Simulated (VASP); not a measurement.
# Te2Ir2O (Cmc2_1) in VASP: a series of runs

Aim: see how the results for Te2Ir2O move with the level of theory and the settings. Levels: PBEsol, PBE. Tasks: single point.

Program: VASP 6.6.1. These are calculated values, not measurements. Logs are shortened: lines on timing, memory, paths and dates and some standing lists are left out, and cuts for length are marked.

## Step 1: The crystal as given

It takes space group Cmc2_1 (No. 36, orthorhombic). The conventional cell has a = 10.860 Å, b = 6.707 Å, c = 5.924 Å, α = 90.00°, β = 90.00°, γ = 90.00°. Around Ir (site symmetry 1) lie 1 O at 1.98 Å and 3 Te at 2.10 to 2.11 Å. Te (site symmetry 1) is surrounded by 3 Ir at 2.10 to 2.11 Å. O (site symmetry m) is surrounded by 2 Ir at 1.98 Å.

The cell was built by a generator and needn't be a form met in nature.

## Step 2: Single point, PBEsol

INCAR

```
SYSTEM = Te2Ir2O
PREC     = Accurate       ! precision mode
ENCUT    = 520            ! plane-wave cutoff, eV
EDIFF    = 1E-6           ! SCF threshold, eV
ISMEAR   = -1             ! smearing method
SIGMA    = 0.0897         ! smearing width, eV
LREAL    = .False.        ! projectors in reciprocal space
LASPH    = .True.         ! aspherical terms in the spheres
NELM     = 100            ! most SCF steps
ALGO     = Normal         ! electronic algorithm
ISIF     = 2              ! what is computed and relaxed
LWAVE    = .False.        ! write WAVECAR
LCHARG   = .False.        ! write CHGCAR
GGA      = PS             ! functional
NBANDS   = 47             ! bands
```

KPOINTS

```
regular mesh
0
Gamma
  3 3 3
  0 0 0
```

POSCAR

```
Te2Ir2O
1.0
    5.4299009300      3.3536569900      0.0000000000
    5.4299009300     -3.3536569900      0.0000000000
    0.0000000000      0.0000000000     -5.9238691900
Ir Te O
4 4 2
Direct
    0.3276000000      0.0264000000      0.7163000000
    0.6724000000      0.9736000000      0.2163000000
    0.9736000000      0.6724000000      0.7163000000
    0.0264000000      0.3276000000      0.2163000000
    0.3431000000      0.0967000000      0.3726000000
    0.6569000000      0.9033000000      0.8726000000
    0.9033000000      0.6569000000      0.3726000000
    0.0967000000      0.3431000000      0.8726000000
    0.2073000000      0.7927000000      0.7642000000
    0.7927000000      0.2073000000      0.2642000000
```

Potentials or basis: VASP PAW PBE potentials, release 64 (Ir, Te, O).

Run with:

```
> cat potpaw_PBE.64/Ir/POTCAR potpaw_PBE.64/Te/POTCAR potpaw_PBE.64/O/POTCAR > POTCAR
> mpirun -np 1 vasp_std > vasp.out
```

OUTCAR:

```text
SYSTEM = Te2Ir2O
   PREC = Accurate
   ENCUT = 520
   EDIFF = 1E-6
   ISMEAR = -1
   LREAL = .False.
   LASPH = .True.
   NELM = 100
   ISIF = 2
   GGA = PS

 ion  position               nearest neighbor table
   1  0.328  0.026  0.716-   9 1.98   5 2.10   6 2.10   8 2.11
   2  0.672  0.974  0.216-  10 1.98   6 2.10   5 2.10   7 2.11
   3  0.974  0.672  0.716-   9 1.98   7 2.10   8 2.10   6 2.11
   4  0.026  0.328  0.216-  10 1.98   8 2.10   7 2.10   5 2.11
   5  0.343  0.097  0.373-   1 2.10   2 2.10   4 2.11   8 3.39   8 3.39   7 3.42   7 3.42   6 3.48
                             6 3.48
   6  0.657  0.903  0.873-   2 2.10   1 2.10   3 2.11   7 3.39   7 3.39   8 3.42   8 3.42   5 3.48
                             5 3.48
   7  0.903  0.657  0.373-   3 2.10   4 2.10   2 2.11   6 3.39   6 3.39   5 3.42   5 3.42   8 3.48
                             8 3.48
   8  0.097  0.343  0.873-   4 2.10   3 2.10   1 2.11   5 3.39   5 3.39   6 3.42   6 3.42   7 3.48
                             7 3.48
   9  0.207  0.793  0.764-   3 1.98   1 1.98
  10  0.793  0.207  0.264-   2 1.98   4 1.98

  LATTYP: Found a base centered orthorhombic cell.
 ALAT       =     6.7073139800
 B/A-ratio  =     1.6190984785
 C/A-ratio  =     0.8831954502

  Lattice vectors:

 A1 = (  -5.4299009300,   3.3536569900,   0.0000000000)
 A2 = (   5.4299009300,   3.3536569900,   0.0000000000)
 A3 = (   0.0000000000,   0.0000000000,  -5.9238691900)

Analysis of symmetry for initial positions (statically):
=====================================================================
 Subroutine PRICEL returns:
 Original cell was already a primitive cell.

 Routine SETGRP: Setting up the symmetry group for a
 base centered orthorhombic supercell.

 Subroutine GETGRP returns: Found  4 space group operations
 (whereof  2 operations were pure point group operations)
 out of a pool of  8 trial point group operations.

The static configuration has the point symmetry C_1h.
 The point group associated with its full space group is C_2v.

Analysis of symmetry for dynamics (positions and initial velocities):
=====================================================================
 Subroutine PRICEL returns:
 Original cell was already a primitive cell.

 Routine SETGRP: Setting up the symmetry group for a
 base centered orthorhombic supercell.

 Subroutine GETGRP returns: Found  4 space group operations
 (whereof  2 operations were pure point group operations)
 out of a pool of  8 trial point group operations.

The dynamic configuration has the point symmetry C_1h.
 The point group associated with its full space group is C_2v.

 Subroutine INISYM returns: Found  4 space group operations
 (whereof  2 operations are pure point group operations),
 and found     1 'primitive' translations

----------------------------------------------------------------------------------------

                                     Primitive cell

  volume of cell :     215.7476

  direct lattice vectors                    reciprocal lattice vectors
     5.429900930  3.353656990  0.000000000     0.092082711  0.149090978  0.000000000
     5.429900930 -3.353656990  0.000000000     0.092082711 -0.149090978  0.000000000
     0.000000000  0.000000000 -5.923869190     0.000000000  0.000000000 -0.168808589

  length of vectors
     6.382071710  6.382071710  5.923869190     0.175235115  0.175235115  0.168808589

  position of ions in fractional coordinates (direct lattice)
     0.327600000  0.026400000  0.716300000
     0.672400000  0.973600000  0.216300000
     0.973600000  0.672400000  0.716300000
     0.026400000  0.327600000  0.216300000
     0.343100000  0.096700000  0.372600000
     0.656900000  0.903300000  0.872600000
     0.903300000  0.656900000  0.372600000
     0.096700000  0.343100000  0.872600000
     0.207300000  0.792700000  0.764200000
     0.792700000  0.207300000  0.264200000

  ion indices of the primitive-cell ions
   primitive index   ion index
                 1           1
                 2           2
                 3           3
                 4           4
                 5           5
                 6           6
                 7           7
                 8           8
                 9           9
                10          10

----------------------------------------------------------------------------------------

 KPOINTS: regular mesh

Automatic generation of k-mesh.
 Grid dimensions read from file:
 generate k-points for:    3    3    3

 Generating k-lattice:

  Cartesian coordinates                     Fractional coordinates (reciprocal lattice)
     0.030694237  0.049696993  0.000000000     0.333333333  0.000000000  0.000000000
     0.030694237 -0.049696993  0.000000000     0.000000000  0.333333333  0.000000000
     0.000000000  0.000000000 -0.056269530     0.000000000  0.000000000  0.333333333

  Length of vectors
     0.058411705  0.058411705  0.056269530

[... 76 lines left out ...]

 E-fermi :   6.5956     XC(G=0):  -9.7378

 val. band max:        6.5603076181   @ k =  -0.3333   0.3333   0.3333
 cond. band min:       6.6746366652   @ k =   0.3333  -0.0000   0.0000
 fundamental gap:      0.1143290470
 Fermi energy:         6.5955559184

 k-point     1 :       0.0000    0.0000    0.0000
  band No.  band energies     occupation
      1     -11.6614      2.00000
      2     -11.5703      2.00000
      3      -9.0102      2.00000
      4      -7.1651      2.00000
      5      -7.1601      2.00000
      6      -7.1053      2.00000
[... 39 lines left out ...]
     46      12.0214      0.00000
     47      12.8627      0.00000

 k-point     2 :       0.3333   -0.0000    0.0000
  band No.  band energies     occupation
      1     -11.6336      2.00000
      2     -11.5730      2.00000
      3      -8.7411      2.00000
      4      -7.9906      2.00000
      5      -6.9985      2.00000
      6      -6.8607      2.00000
[... 39 lines left out ...]
     46      11.9283      0.00000
     47      12.3805      0.00000

 k-point     3 :       0.3333    0.3333    0.0000
  band No.  band energies     occupation
      1     -11.6146      2.00000
      2     -11.5723      2.00000
      3      -9.0890      2.00000
      4      -7.1682      2.00000
      5      -7.1635      2.00000
      6      -7.0965      2.00000
[... 39 lines left out ...]
     46      11.6917      0.00000
     47      12.5216      0.00000

 k-point     4 :      -0.3333    0.3333    0.0000
  band No.  band energies     occupation
      1     -11.6117      2.00000
      2     -11.5723      2.00000
      3      -8.8037      2.00000
      4      -7.9618      2.00000
      5      -6.9885      2.00000
      6      -6.8752      2.00000
[... 39 lines left out ...]
     46      11.6800      0.00000
     47      12.7318      0.00000

 k-point     5 :       0.0000    0.0000    0.3333
  band No.  band energies     occupation
      1     -11.6331      2.00000
      2     -11.5884      2.00000
      3      -8.6084      2.00000
      4      -7.6631      2.00000
      5      -7.1181      2.00000
      6      -7.1155      2.00000
[... 39 lines left out ...]
     46      11.4059      0.00000
     47      12.0362      0.00000

 k-point     6 :       0.3333   -0.0000    0.3333
  band No.  band energies     occupation
      1     -11.6152      2.00000
      2     -11.5853      2.00000
      3      -8.3593      2.00000
      4      -7.7088      2.00000
      5      -7.4878      2.00000
      6      -7.1328      2.00000
[... 39 lines left out ...]
     46      11.7857      0.00000
     47      12.0359      0.00000

 k-point     7 :       0.3333    0.3333    0.3333
  band No.  band energies     occupation
      1     -11.6021      2.00000
      2     -11.5812      2.00000
      3      -8.6653      2.00000
      4      -7.6798      2.00000
      5      -7.1221      2.00000
      6      -7.1179      2.00000
[... 39 lines left out ...]
     46      11.7421      0.00000
     47      12.6304      0.00000

 k-point     8 :      -0.3333    0.3333    0.3333
  band No.  band energies     occupation
      1     -11.6005      2.00000
      2     -11.5809      2.00000
      3      -8.4039      2.00000
      4      -7.6896      2.00000
      5      -7.4983      2.00000
      6      -7.1362      2.00000
[... 39 lines left out ...]
     46      12.0502      0.00000
     47      12.7509      0.00000

------------------------ aborting loop because EDIFF is reached ----------------------------------------

  FORCE on cell =-STRESS in cart. coord.  units (eV):
  Direction    XX          YY          ZZ          XY          YZ          ZX
  --------------------------------------------------------------------------------------
  -------------------------------------------------------------------------------------
  Total       48.8291359    153.4775316    158.0722332      0.0000000      0.0000000      0.0000000
  in kB      362.6132078   1139.7494352   1173.8704462      0.0000000      0.0000000      0.0000000
  external PRESSURE =     892.0776964 kB  Pullay stress =       0.0000000 kB

 VOLUME and BASIS-vectors are now :
 -----------------------------------------------------------------------------
  energy-cutoff  :      520.00
  volume of cell :      215.75
      direct lattice vectors                 reciprocal lattice vectors
     5.429900930  3.353656990  0.000000000     0.092082711  0.149090978  0.000000000
     5.429900930 -3.353656990  0.000000000     0.092082711 -0.149090978  0.000000000
     0.000000000  0.000000000 -5.923869190     0.000000000  0.000000000 -0.168808589

 POSITION                                       TOTAL-FORCE (eV/Angst)
 -----------------------------------------------------------------------------------
      1.92218      1.01012     -4.24327       -14.142006      2.607256     -1.773323
      8.93762     -1.01012     -1.28133        14.142006     -2.607256     -1.773323
      8.93762      1.01012     -4.24327        14.142006      2.607256     -1.773323
      1.92218     -1.01012     -1.28133       -14.142006     -2.607256     -1.773323
      2.38807      0.82634     -2.20723        -1.250910      1.027832      1.745736
      8.47173     -0.82634     -5.16917         1.250910     -1.027832      1.745736
      8.47173      0.82634     -2.20723         1.250910      1.027832      1.745736
      2.38807     -0.82634     -5.16917        -1.250910     -1.027832      1.745736
      5.42990     -1.96323     -4.52702         0.000000      0.333638      0.055173
      5.42990      1.96323     -1.56509         0.000000     -0.333638      0.055173
 -----------------------------------------------------------------------------------
    total drift:                               -0.000000      0.000000      0.002185

  FREE ENERGIE OF THE ION-ELECTRON SYSTEM (eV)
  ---------------------------------------------------
  free  energy   TOTEN  =       -35.1792013130 eV

  energy  without entropy=      -35.0547118842  energy(sigma->0) =      -35.11695660
```

Run time: 86 s. Hardware: 1 thread of Intel Xeon Platinum 8559C (Emerald Rapids), shared host; peak memory 0.34 GiB.

What came out:

```
Free energy            : -35.1792 eV
Pressure               : 89.2 GPa
Largest force          : 14.489 eV/Å
Band gap on the k mesh : none (metal or under the smearing width)
```

Forces in eV/Å, atoms in the order of the input:
```
Ir  -14.142   2.607  -1.773
Ir   14.142  -2.607  -1.773
Ir   14.142   2.607  -1.773
Ir  -14.142  -2.607  -1.773
Te   -1.251   1.028   1.746
Te    1.251  -1.028   1.746
Te    1.251   1.028   1.746
Te   -1.251  -1.028   1.746
O     0.000   0.334   0.055
O     0.000  -0.334   0.055
```

Levels at points of the mesh, in eV from the Fermi level:
```tsv
k point	band 32	band 33	band 34	band 35	band 36	band 37	band 38	band 39	band 40	band 41
(0.00, 0.00, 0.00)	-1.74	-1.53	-1.42	-0.69	-0.58	-0.40	-0.35	0.37	1.68	1.81
```

Caveat: the k mesh is coarse (spacing up to 0.37 Å⁻¹), so the values aren't converged; the pressure on the cell as given is tens of GPa; the PAW data sets were made with another functional, which shifts forces and pressure a little.

## Step 3: Single point, PBEsol

INCAR

```
PREC = Accurate
ENCUT = 520
EDIFF = 1E-7
ISMEAR = -1
SIGMA = 0.0897
LREAL = F
LASPH = T
NELM = 100
ALGO = Normal
ISIF = 2
LWAVE = F
LCHARG = F
GGA = PS
NBANDS = 47
```

KPOINTS

```
Automatic mesh
0
Gamma
  3 3 3
```

POSCAR is that of step 2.

Potentials or basis: VASP PAW PBE potentials, release 64 (Ir, Te, O).

Run with:

```
> cat potpaw_PBE.64/Ir/POTCAR potpaw_PBE.64/Te/POTCAR potpaw_PBE.64/O/POTCAR > POTCAR
> mpirun -np 1 vasp_std > vasp.out
```

Run time: 88 s. Hardware: 1 thread of Intel Xeon Platinum 8559C (Emerald Rapids), shared host; peak memory 0.35 GiB.

It converged, with:

```yaml
Free_energy: -35.1792 eV
Pressure: 89.2 GPa
Largest_force: 14.489 eV/Å
Band_gap_on_the_k_mesh: none (metal or under the smearing width)
```

Forces in eV/Å, atoms in the order of the input:
```
Ir  -14.142   2.607  -1.773
Ir   14.142  -2.607  -1.773
Ir   14.142   2.607  -1.773
Ir  -14.142  -2.607  -1.773
Te   -1.251   1.028   1.746
Te    1.251  -1.028   1.746
Te    1.251   1.028   1.746
Te   -1.251  -1.028   1.746
O     0.000   0.335   0.054
O     0.000  -0.335   0.054
```

Stress tensor (GPa, compression positive):
```
 36.24   0.00   0.00
  0.00 113.97   0.00
  0.00   0.00 117.38
```

Levels at points of the mesh, in eV from the Fermi level:
| k point | band 34 | band 35 | band 36 | band 37 | band 38 | band 39 |
| --- | --- | --- | --- | --- | --- | --- |
| (0.00, 0.00, 0.00) | -1.42 | -0.69 | -0.58 | -0.40 | -0.35 | 0.37 |

Caveat: the k mesh is coarse (spacing up to 0.37 Å⁻¹), so the values aren't converged; the pressure on the cell as given is tens of GPa; the PAW data sets were made with another functional, which shifts forces and pressure a little. Spin-orbit coupling is left out, which matters for the levels of Ir, Te.

## Step 4: Single point, PBEsol

INCAR

```
SYSTEM = Te2Ir2O
PREC = Accurate
ENCUT = 520
EDIFF = 1E-6
ISMEAR = -1
SIGMA = 0.0897
LREAL = .FALSE.
LASPH = .TRUE.
NELM = 100
ALGO = Normal
ISIF = 2
LWAVE = .FALSE.
LCHARG = .FALSE.
GGA = PS
NBANDS = 47
```

KPOINTS

```
regular mesh
0
G
  3 3 3
  0 0 0
```

POSCAR is that of step 3.

Run with:

```
> cat potpaw_PBE.64/Ir/POTCAR potpaw_PBE.64/Te/POTCAR potpaw_PBE.64/O/POTCAR > POTCAR
> mpirun -np 1 vasp_std > vasp.out
```

Run time: 85 s. Hardware: 1 thread of Intel Xeon Platinum 8559C (Emerald Rapids), shared host; peak memory 0.35 GiB.

Results (log left out):

```
Free energy            : -35.1792 eV
Pressure               : 89.2 GPa
Largest force          : 14.489 eV/Å
Band gap on the k mesh : none (metal or under the smearing width)
```

Forces on the atoms (eV/Å):
```
Ir  -14.142   2.607  -1.773
Ir   14.142  -2.607  -1.773
Ir   14.142   2.607  -1.773
Ir  -14.142  -2.607  -1.773
Te   -1.251   1.028   1.746
Te    1.251  -1.028   1.746
Te    1.251   1.028   1.746
Te   -1.251  -1.028   1.746
O     0.000   0.334   0.055
O     0.000  -0.334   0.055
```

Stress tensor (GPa, compression positive):
```
 36.26   0.00   0.00
  0.00 113.97   0.00
  0.00   0.00 117.39
```

Levels at points of the mesh, in eV from the Fermi level:
```tsv
k point	band 32	band 33	band 34	band 35	band 36	band 37	band 38	band 39	band 40	band 41
(0.00, 0.00, 0.00)	-1.74	-1.53	-1.42	-0.69	-0.58	-0.40	-0.35	0.37	1.68	1.81
```

Caveat: the k mesh is coarse (spacing up to 0.37 Å⁻¹), so the values aren't converged; the pressure on the cell as given is tens of GPa; the PAW data sets were made with another functional, which shifts forces and pressure a little.

## Step 5: Single point, PBE

INCAR

```
ALGO = Normal
EDIFF = 1E-6
ENCUT = 520
GGA = PE
ISIF = 2
ISMEAR = -1
LASPH = T
LCHARG = T
LELF = T
LREAL = F
LVHAR = T
LWAVE = F
NBANDS = 47
NELM = 100
PREC = Accurate
SIGMA = 0.0897
```

KPOINTS

```
k-points
0
Gamma
  3 3 3
```

POSCAR is that of step 4.

Run with:

```
> cat potpaw_PBE.64/Ir/POTCAR potpaw_PBE.64/Te/POTCAR potpaw_PBE.64/O/POTCAR > POTCAR
> mpirun -np 1 vasp_std > vasp.out
```

Wall time 88 s (1 thread of Intel Xeon Platinum 8559C (Emerald Rapids), shared host); peak memory 0.35 GiB.

The run converged. Its results:

| Quantity | Value |
| --- | --- |
| Free energy | -28.0305 eV |
| Pressure | 94.0 GPa |
| Largest force | 14.590 eV/Å |
| Band gap on the k mesh | none (metal or under the smearing width) |

Forces on the atoms (eV/Å):
```
Ir  -14.239   2.650  -1.763
Ir   14.239  -2.650  -1.763
Ir   14.239   2.650  -1.763
Ir  -14.239  -2.650  -1.763
Te   -1.306   1.067   1.789
Te    1.306  -1.067   1.789
Te    1.306   1.067   1.789
Te   -1.306  -1.067   1.789
O     0.000   0.498  -0.053
O     0.000  -0.498  -0.053
```

Stress tensor (GPa, compression positive):
```
 40.37   0.00   0.00
  0.00 119.01   0.00
  0.00   0.00 122.72
```

Levels at points of the mesh, in eV from the Fermi level:
| k point | band 32 | band 33 | band 34 | band 35 | band 36 | band 37 | band 38 | band 39 | band 40 | band 41 |
| --- | --- | --- | --- | --- | --- | --- | --- | --- | --- | --- |
| (0.00, 0.00, 0.00) | -1.75 | -1.54 | -1.42 | -0.70 | -0.59 | -0.38 | -0.34 | 0.36 | 1.68 | 1.81 |

Caveat: the k mesh is coarse (spacing up to 0.37 Å⁻¹), so the values aren't converged; the pressure on the cell as given is tens of GPa; forces of over 1 eV/Å show positions far from the minimum, so gaps and moduli don't describe the material at rest. Spin-orbit coupling is left out, which matters for the levels of Ir, Te.
